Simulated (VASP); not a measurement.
# Si37PO30 (an interface model) in VASP: single point with PBE

Aim: the single point of Si37PO30 (an interface model) with PBE.

Everything below comes from runs of VASP 6.6.1. Logs are shortened: lines on timing, memory, paths and dates and some standing lists are left out, and cuts for length are marked.

**1. Starting point**

The cell holds a interface, 68 atoms: a = 7.680 Å, b = 7.680 Å, c = 19.869 Å, α = 101.81°, β = 89.90°, γ = 90.00°.

The cell was built by a generator and needn't be a form met in nature.

**2. Single point, PBE**

INCAR

```
  ALGO = Fast
  EDIFF = 1E-6
  ENCUT = 400
  GGA = PE
  ISIF = 2
  ISMEAR = 0
  LASPH = T
  LCHARG = F
  LREAL = F
  LWAVE = F
  NELECT = 332
  NELM = 80
  PREC = Accurate
  SIGMA = 0.02
```

KPOINTS

```
k-points
0
Gamma
  2 2 1
```

POSCAR

```
Si37PO30
1.0
    7.6799969400      0.0000352300      0.0068515500
    0.0000352300      7.6795939000     -0.0789777700
    0.0173134200     -3.8655216700     19.4891854700
P Si O
1 37 30
Direct
    0.1709329600      0.7659116300      0.0197232600
    0.3279103400      0.2377303700      0.0250998800
    0.7291293000      0.2427706800      0.0057920900
    0.7856863000      0.7178535700      0.0081065800
    0.2509378100      0.5132896600      0.9386390900
    0.2465874400      0.0236059800      0.9273508900
    0.7487396100      0.4489364500      0.9321915400
    0.7650480600      0.9534853100      0.9405056400
    0.4984759300      0.4477038600      0.8653605300
    0.5071008600      0.9281282700      0.8694787800
    0.0017974500      0.4352757100      0.8652516800
    0.9954331200      0.9628122600      0.8583371900
    0.5029286600      0.6523039100      0.7915390500
    0.4924134600      0.1528522900      0.8010983400
    0.0050920500      0.6621046600      0.7992778300
    0.9892001300      0.1624827800      0.7852228900
    0.7604855800      0.6277524900      0.7251655300
    0.7288522800      0.1167650800      0.7226381300
    0.2454119600      0.6086149200      0.7247152700
    0.2545963700      0.1212912900      0.7240824600
    0.7465224200      0.8297287800      0.6480352900
    0.7462061500      0.3389420000      0.6591803800
    0.2479007600      0.8311261300      0.6604795200
    0.2520428100      0.3252213800      0.6474985800
    0.0125601000      0.8399046100      0.5864904600
    0.9850316200      0.2504935000      0.5864928300
    0.4824693800      0.7509492700      0.5856434300
    0.5138718300      0.3425979000      0.5840237600
    0.0188501800      0.2915567000      0.1225097000
    0.4868627000      0.7996969600      0.1216325200
    0.2476097000      0.5956491500      0.2108289500
    0.7481342100      0.0934448800      0.2077964900
    0.4991337900      0.3903045700      0.2971805800
    0.9979728400      0.8937148400      0.2975111900
    0.7485980600      0.6881079700      0.3853394100
    0.2482435300      0.1892618800      0.3854156600
    0.9993615200      0.4858237500      0.4733142700
    0.4979832900      0.9866406900      0.4729106700
    0.2759761700      0.4331614000      0.0109652900
    0.1282349700      0.9232121200      0.9795560200
    0.0843556000      0.4819673500      0.1692678500
    0.9085816600      0.1639267400      0.1646199200
    0.5880144000      0.9754037200      0.1654290200
    0.4103321900      0.6630906200      0.1680304300
    0.3426235500      0.4646694600      0.2548980900
    0.1541342100      0.7752197800      0.2543496700
    0.8448575400      0.9651497500      0.2526513100
    0.6510236800      0.2706393900      0.2515511100
    0.5965621600      0.5670839100      0.3411227100
    0.4046592900      0.2589216400      0.3416247800
    0.0925126200      0.0722371700      0.3417713100
    0.9021812800      0.7627191300      0.3417125900
    0.8412058900      0.5500745800      0.4283865600
    0.6543419100      0.8714785900      0.4279141600
    0.3385347800      0.0497878000      0.4283642400
    0.1577529800      0.3748262100      0.4280076600
    0.2035168300      0.2035857500      0.0891076300
    0.8830767900      0.3204993900      0.0622113200
    0.6317370500      0.7082239900      0.0653264900
    0.3147122200      0.8438503600      0.0793489100
    0.5365273900      0.2407143200      0.0457807200
    0.9760977400      0.7283683500      0.0498773600
    0.0631764200      0.6732325100      0.5221250300
    0.9357747800      0.3495961000      0.5221137900
    0.9998354000      0.0302031300      0.5580078900
    0.5657627600      0.1748044100      0.5201849300
    0.4320439400      0.8547804400      0.5229086700
    0.4955657800      0.5314481400      0.5549410500
```

Potentials or basis: VASP PAW PBE potentials, release 64 (P, Si, O).

Command:

```console
cat potpaw_PBE.64/P/POTCAR potpaw_PBE.64/Si/POTCAR potpaw_PBE.64/O/POTCAR > POTCAR
mpirun -np 1 vasp_std > vasp.out
```

OUTCAR:

```text
EDIFF = 1E-6
   ENCUT = 400
   GGA = PE
   ISIF = 2
   ISMEAR = 0
   LASPH = T
   LREAL = F
   NELECT = 332
   NELM = 80
   PREC = Accurate

 ion  position               nearest neighbor table
   1  0.171  0.766  0.020-  40 1.61  60 1.64  62 1.66   5 2.34   4 2.99   6 3.02
   2  0.328  0.238  0.025-  39 1.63  57 1.65  61 1.65   6 2.36  29 3.03   5 3.04   3 3.11
   3  0.729  0.243  0.006-  58 1.66  61 1.68   8 2.35   7 2.37   2 3.11
   4  0.786  0.718  0.008-  59 1.65  62 1.68   7 2.31   8 2.47   1 2.99
   5  0.251  0.513  0.939-  39 1.69   1 2.34   9 2.38  11 2.41   2 3.04
   6  0.247  0.024  0.927-  40 1.68  10 2.35   2 2.36  12 2.36   1 3.02
   7  0.749  0.449  0.932-   4 2.31   9 2.34  11 2.34   3 2.37
   8  0.765  0.953  0.941-   3 2.35  12 2.42  10 2.42   4 2.47
   9  0.498  0.448  0.865-   7 2.34  13 2.36  14 2.36   5 2.38
  10  0.507  0.928  0.869-   6 2.35  13 2.35  14 2.41   8 2.42
  11  0.002  0.435  0.865-   7 2.34  16 2.36  15 2.38   5 2.41
  12  0.995  0.963  0.858-  16 2.32   6 2.36  15 2.37   8 2.42
[... 12 lines left out ...]
  25  0.013  0.840  0.586-  63 1.66  65 1.67  23 2.34  21 2.39
  26  0.985  0.250  0.586-  64 1.66  65 1.67  22 2.35  24 2.39
  27  0.482  0.751  0.586-  67 1.66  68 1.67  23 2.33  21 2.39  28 3.14
  28  0.514  0.343  0.584-  66 1.66  68 1.67  22 2.33  24 2.39  27 3.14  38 3.15
  29  0.019  0.292  0.123-  58 1.64  41 1.64  42 1.65  57 1.65   2 3.03
  30  0.487  0.800  0.122-  59 1.63  60 1.64  44 1.64  43 1.64
  31  0.248  0.596  0.211-  45 1.64  46 1.64  41 1.65  44 1.65
  32  0.748  0.093  0.208-  48 1.64  47 1.64  42 1.65  43 1.65
  33  0.499  0.390  0.297-  45 1.64  49 1.64  48 1.64  50 1.64
  34  0.998  0.894  0.298-  46 1.64  47 1.64  52 1.64  51 1.64
  35  0.749  0.688  0.385-  49 1.63  52 1.63  54 1.65  53 1.65
  36  0.248  0.189  0.385-  50 1.63  51 1.64  55 1.65  56 1.65
  37  0.999  0.486  0.473-  63 1.64  64 1.64  56 1.64  53 1.64
  38  0.498  0.987  0.473-  67 1.64  66 1.64  54 1.64  55 1.64  28 3.15
  39  0.276  0.433  0.011-   2 1.63   5 1.69
  40  0.128  0.923  0.980-   1 1.61   6 1.68
  41  0.084  0.482  0.169-  29 1.64  31 1.65
  42  0.909  0.164  0.165-  29 1.65  32 1.65
  43  0.588  0.975  0.165-  30 1.64  32 1.65
  44  0.410  0.663  0.168-  30 1.64  31 1.65
[... 22 lines left out ...]
  67  0.432  0.855  0.523-  38 1.64  27 1.66
  68  0.496  0.531  0.555-  28 1.67  27 1.67

  LATTYP: Found a triclinic cell.
 ALAT       =    10.8611601543
 B/A-ratio  =     0.7071067812
 C/A-ratio  =     2.5016667510
 COS(alpha) =     0.0012764544
 COS(beta)  =     0.4946948501
 COS(gamma) =     0.7071067811

  Lattice vectors:

 A1 = (  -7.6800321700,  -7.6796291300,   0.0721262200)
 A2 = (  -7.6799969400,  -0.0000352300,  -0.0068515500)
 A3 = (  -0.0174191100, -19.1732600300, -19.2522521600)

Analysis of symmetry for initial positions (statically):
=====================================================================
 Subroutine PRICEL returns:
 Original cell was already a primitive cell.

 Routine SETGRP: Setting up the symmetry group for a
 triclinic supercell.

 Subroutine GETGRP returns: Found  1 space group operations
 (whereof  1 operations were pure point group operations)
 out of a pool of  2 trial point group operations.

The static configuration has the point symmetry C_1 .

Analysis of symmetry for dynamics (positions and initial velocities):
=====================================================================
 Subroutine PRICEL returns:
 Original cell was already a primitive cell.

 Routine SETGRP: Setting up the symmetry group for a
 triclinic supercell.

 Subroutine GETGRP returns: Found  1 space group operations
 (whereof  1 operations were pure point group operations)
 out of a pool of  2 trial point group operations.

The dynamic configuration has the point symmetry C_1 .

 Subroutine INISYM returns: Found  1 space group operations
 (whereof  1 operations are pure point group operations),
 and found     1 'primitive' translations

----------------------------------------------------------------------------------------

                                     Primitive cell

[... 165 lines left out ...]

  Length of vectors
     0.065104270  0.066511578  0.051418163

  Shift w.r.t. Gamma in fractional coordinates (k-lattice)
     0.000000000  0.000000000  0.000000000

 Subroutine IBZKPT returns following result:
 ===========================================

 Found      4 irreducible k-points:

 Following reciprocal coordinates:
            Coordinates               Weight
  0.000000  0.000000  0.000000      1.000000
  0.500000  0.000000 -0.000000      1.000000
 -0.000000  0.500000  0.000000      1.000000
  0.500000  0.500000  0.000000      1.000000
   k-points           NKPTS =      4   k-points in BZ     NKDIM =      4   number of bands    NBANDS=    201
   number of dos      NEDOS =    301   number of ions     NIONS =     68
   total plane-waves  NPLWV = 350000
   dimension x,y,z NGX =    50 NGY =   50 NGZ =  140
   dimension x,y,z NGXF=   100 NGYF=  100 NGZF=  280
   ions per type =               1  37  30
   NGX,Y,Z   is equivalent  to a cutoff of  10.82, 10.82, 11.71 a.u.
   NGXF,Y,Z  is equivalent  to a cutoff of  21.65, 21.65, 23.43 a.u.
 SYSTEM =  unknown system
   PREC   = accura    normal or accurate (medium, high low for compatibility)
   ISTART =      0    job   : 0-new  1-cont  2-samecut
   ICHARG =      2    charge: 1-file 2-atom 10-const
   ISPIN  =      1    spin polarized calculation?
   LNONCOLLINEAR =      F non collinear calculations
   LSORBIT =      F    spin-orbit coupling
   LASPH  =      T    aspherical Exc in radial PAW
   ENCUT  =  400.0 eV  29.40 Ry    5.42 a.u.  12.52 12.52 32.40*2*pi/ulx,y,z
   NELM   =     80;   NELMIN=  2; NELMDL= -5     # of ELM steps
   EDIFF  = 0.1E-05   stopping-criterion for ELM
   LREAL  =      F    real-space projection
   EDIFFG = 0.1E-04   stopping-criterion for IOM
   NSW    =      0    number of steps for IOM
   IBRION =     -1    ionic relax: 0-MD 1-quasi-New 2-CG
   NFREE  =      0    steps in history (QN), initial steepest desc. (CG)
   ISIF   =      2    stress and relaxation
   ISYM   =      2    0-nonsym 1-usesym 2-fastsym
   POTIM  = 0.5000    time-step for ionic-motion
   TEBEG  =    0.0;   TEEND  =   0.0 temperature during run
   PSTRESS=    0.0 pullay stress
   NELECT =     332.0000    total number of electrons
   NUPDOWN=      -1.0000    fix difference up-down
   EMIN   =  10.00;   EMAX   =-10.00  energy-range for DOS
   EFERMI =   0.00;   METHOD = LEGACY
   ISMEAR =     0;   SIGMA  =   0.02  broadening in eV -4-tet -1-fermi 0-gaus
   EFERMI_NEDOS =   21; number of points for ismear=-14 and -15
   IALGO  =     68    algorithm
   IMIX   =      4    mixing-type and parameters
     AMIX     =   0.40;   BMIX     =  1.00
     AMIX_MAG =   1.60;   BMIX_MAG =  1.00
  volume/ion in A,a.u.               =      16.87       113.84
  Fermi-wavevector in a.u.,A,eV,Ry     =   1.082893  2.046371 15.954972  1.172657
  Thomas-Fermi vector in A             =   2.218946
   LORBIT       =      0    0 simple, 1 ext, 2 COOP (PROOUT), +10 PAW based schemes
   GGA     = PE    functional components
   LHFCALC =     F    Hartree Fock is set to
   AEXX    =    0.0000 exact exchange contribution
   IVDW    =     0    specifies the selected vdW correction
   LEPSILON=     F    determine dielectric tensor
   LRPA    =     F    only Hartree local field effects (RPA)
 non-spin polarized calculation
 RMM-DIIS sequential band-by-band and
 Gauss-broadening in eV      SIGMA  =   0.02
  energy-cutoff  :      400.00
  volume of cell :     1147.11
 maximum number of plane-waves:     20859
   NGX = 25   NGY = 25   NGZ = 65

 number of electron     331.9999978 magnetization

 Free energy of the ion-electron system (eV)
  ---------------------------------------------------
  ext. energy  EPLUGINS =         0.00000000
  ---------------------------------------------------
  free energy    TOTEN  =      -473.04777409 eV

  energy without entropy =     -473.04777409  energy(sigma->0) =     -473.04777409

 E-fermi :   3.7746     XC(G=0):  -8.6571

 val. band max:        3.6149269955   @ k =   0.0000   0.0000   0.0000
 cond. band min:       4.3317570056   @ k =   0.5000   0.0000  -0.0000
 fundamental gap:      0.7168300101
 Fermi energy:         3.7746393127

 k-point     1 :       0.0000    0.0000    0.0000
  band No.  band energies     occupation
      1     -19.4580      2.00000
      2     -18.2999      2.00000
      3     -17.9614      2.00000
      4     -17.7099      2.00000
      5     -17.4624      2.00000
      6     -17.3135      2.00000
[... 713 lines left out ...]
    177       6.5541      0.00000
    178       6.6443      0.00000
 [bands above 178 left out]

------------------------ aborting loop because EDIFF is reached ----------------------------------------

  FORCE on cell =-STRESS in cart. coord.  units (eV):
  Direction    XX          YY          ZZ          XY          YZ          ZX
  --------------------------------------------------------------------------------------
  -------------------------------------------------------------------------------------
  Total      -46.0450035    -40.3265756    -30.7379117     -0.2931297     -0.0619488     -0.6409373
  in kB      -64.3112887    -56.3243316    -42.9317964     -0.4094158     -0.0865242     -0.8952004
  external PRESSURE =     -54.5224722 kB  Pullay stress =       0.0000000 kB

 VOLUME and BASIS-vectors are now :
 -----------------------------------------------------------------------------
  energy-cutoff  :      400.00
  volume of cell :     1147.11
      direct lattice vectors                 reciprocal lattice vectors
     7.679996940  0.000035230  0.006851550     0.130208489 -0.000001791 -0.000116027
     0.000035230  7.679593900 -0.078977770    -0.000023687  0.130481371  0.025879941
     0.017313420 -3.865521670 19.489185470    -0.000045872  0.000528762  0.051415424

 POSITION                                       TOTAL-FORCE (eV/Angst)
 -----------------------------------------------------------------------------------
      1.31313      5.80566      0.32507        -0.511536      1.158429      0.178755
      2.51879      1.72866      0.47265         0.126976     -0.086848      0.330884
      5.59982      1.84202      0.09871         0.091962     -0.005354      0.173807
      6.03423      5.48152      0.10668        -1.231655      0.119741     -0.791598
      1.94347      0.31354     18.25449        -0.063841     -0.641549      0.258404
      1.90985     -3.40340     18.07314         0.726919      0.722960     -0.737168
[... 60 lines left out ...]
      3.32718      4.54307     10.12652         0.018443     -0.199656      0.389557
      3.81557      1.93619     10.77677         0.016730      0.014411      0.217364
 -----------------------------------------------------------------------------------
    total drift:                               -0.003106      0.002745     -0.001317

  FREE ENERGIE OF THE ION-ELECTRON SYSTEM (eV)
  ---------------------------------------------------
  free  energy   TOTEN  =      -473.0477740905 eV

  energy  without entropy=     -473.0477740905  energy(sigma->0) =     -473.04777409
```

Run time: 25 min. Hardware: 1 thread of AMD EPYC 7R13 (Zen 3), shared host; peak memory 0.97 GiB.

Results:

| Item | Value |
| --- | --- |
| Free energy | -473.0478 eV |
| Largest force | 3.600 eV/Å |
| Band gap on the k mesh | 0.72 eV, indirect (least direct gap 0.75 eV) |

Forces in eV/Å, atoms in the order of the input:
```
P   -0.512  1.158  0.179
Si   0.127 -0.087  0.331
Si   0.092 -0.005  0.174
Si  -1.232  0.120 -0.792
Si  -0.064 -0.642  0.258
Si   0.727  0.723 -0.737
Si   0.046 -0.068  0.116
Si  -0.069  0.069  0.038
Si   0.212  0.342  0.022
Si   0.060 -0.111  0.007
Si  -0.174  0.327  0.120
Si  -0.083 -0.056 -0.047
Si  -0.053  0.027 -0.055
Si  -0.234 -0.093  0.100
Si   0.063  0.039 -0.030
Si   0.164 -0.114  0.004
Si  -0.014 -0.016 -0.005
Si   0.068  0.112 -0.033
Si   0.005 -0.018 -0.025
Si   0.002  0.025 -0.056
Si  -0.025 -0.050  0.069
Si  -0.006  0.025  0.055
Si  -0.009 -0.017  0.053
Si   0.001  0.021  0.050
Si   0.126  0.001 -0.375
Si  -0.026  0.019 -0.380
Si  -0.092  0.061 -0.367
Si   0.034 -0.069 -0.376
Si  -0.219  0.065  0.653
Si   1.288 -0.566  1.586
Si  -0.153 -0.174  0.744
Si   0.130  0.195  0.683
Si   0.025  0.001  0.297
Si  -0.022  0.011  0.346
Si  -0.006 -0.007 -0.101
Si   0.002  0.000 -0.098
Si  -0.009 -0.007 -0.524
Si   0.000 -0.005 -0.510
O   -0.092  0.621 -0.349
O   -0.186 -2.818  2.233
O   -0.041 -0.070 -0.320
O    0.131  0.049 -0.310
O   -0.436 -0.320 -0.549
O    0.114  0.444 -0.613
O   -0.089  0.149 -0.257
O    0.127 -0.095 -0.275
O   -0.118  0.094 -0.269
O    0.082 -0.145 -0.239
O   -0.015 -0.032 -0.049
O    0.010  0.030 -0.053
O   -0.020 -0.042 -0.061
O    0.025  0.041 -0.060
O    0.077 -0.040  0.157
O   -0.076  0.039  0.152
O    0.075 -0.038  0.149
O   -0.078  0.041  0.156
O    0.176 -0.143 -0.345
O   -0.066  0.051 -0.255
O    0.043  0.078 -0.207
O   -2.619  0.162 -2.000
O   -0.146  0.001 -0.141
O    2.957  0.688  0.124
O   -0.030  0.210  0.407
O   -0.001 -0.198  0.402
O   -0.005 -0.011  0.202
O   -0.005  0.206  0.389
O    0.018 -0.200  0.390
O    0.017  0.014  0.217
```

Caveat: the cell is charged against a uniform background, so pressure and absolute levels hang on convention; the cutoff is under 1.25 times the usual one of these potentials, so pressure, stress and relaxed cells hold a basis-set (Pulay) error. Expect the measured gap to be larger: semilocal functionals such as PBE lack the derivative discontinuity.
